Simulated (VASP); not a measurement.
Given:

```yaml
crystal:
  lattice:
    - [3.87453, 0.00000, 0.00000]
    - [-1.93726, 3.35544, 0.00000]
    - [0.00000, 0.00000, 7.18054]
  atoms:
    - { symbol: Mg, position: [0.00000, 0.00000, 0.00000] }
    - { symbol: Br, position: [0.33333, 0.66667, 0.21007] }
    - { symbol: Br, position: [0.66667, 0.33333, 0.78993] }
```

The numbers are results of PBE GGA, VASP's PBE PAW potentials (set 64) (plane waves; VASP), not measurements. Run with 400 eV cut-off, 6×6×3 Γ-centred mesh, Gaussian smearing of 0.050 eV, potentials Mg Br.

Without a dispersion term in the relaxation, distances and binding between the weakly bound layers, chains or molecules are unreliable, and so is what depends on them.

Q: Predict the energy per atom (σ→0).

A: 
The energy per atom (σ→0) is -3106 meV/atom.

The structure comes from a computed database's MgBr2 entry (P-3m1); how it stands against other phases isn't given here. It was relaxed first, which changed the volume by +13 %.
